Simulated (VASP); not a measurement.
Input:

```
BaLiF3
1.0
    3.99211     0.00000     0.00000
    0.00000     3.99211     0.00000
    0.00000     0.00000     3.99211
Ba Li F
1 1 3
Direct
  0.00000   0.00000   0.00000
  0.50000   0.50000   0.50000
  0.00000   0.50000   0.50000
  0.50000   0.00000   0.50000
  0.50000   0.50000   0.00000
```

These are r2SCAN meta-GGA, VASP's PBE PAW potentials (set 64) (plane waves; VASP) values and carry that method's errors. Run with 520 eV cut-off, 7×7×7 Γ-centred mesh, Gaussian smearing of 0.010 eV, potentials Ba_sv Li_sv F.

Question: Give the direction-averaged independent-particle dielectric function (no local fields, no excitons; fine structure carries the noise of the k-mesh).

Answer: 
```tsv
ħω (eV)	ε₁	ε₂
0.00	2.50	0.00
0.30	2.50	0.00
0.60	2.50	0.00
1.00	2.51	0.00
1.30	2.52	0.00
1.70	2.53	0.00
2.00	2.54	0.00
2.30	2.55	0.00
2.70	2.56	0.00
3.00	2.58	0.00
3.40	2.60	0.00
3.70	2.62	0.00
4.00	2.65	0.00
4.40	2.69	0.00
4.70	2.72	0.00
5.10	2.77	0.00
5.40	2.81	0.00
5.70	2.85	0.00
6.10	2.93	0.00
6.40	3.00	0.00
6.80	3.10	0.00
7.10	3.20	0.00
7.50	3.38	0.00
7.80	3.56	0.01
8.10	3.79	0.17
8.50	4.16	0.57
8.80	4.36	0.28
9.20	4.70	2.31
9.50	4.66	1.11
9.80	4.75	3.04
10.20	3.78	5.77
10.50	2.29	3.41
10.90	2.26	3.48
11.20	1.25	3.07
11.50	1.85	2.34
11.90	1.10	2.56
12.20	0.42	2.57
12.60	0.69	1.94
12.90	0.56	1.10
13.30	1.03	0.91
```
ε₂ peaks at 9.2 eV (height 2.3), 10.2 eV (height 5.8), 11.0 eV (height 4.1), 11.7 eV (height 4.3), 12.6 eV (height 1.9); ε₁(0) averages 2.50, so the electronic refractive index below the gap tends to √2.50 = 1.58.

The structure comes from a computed database's BaLiF3 entry (Pm-3m); how it stands against other phases isn't given here. It was relaxed first.
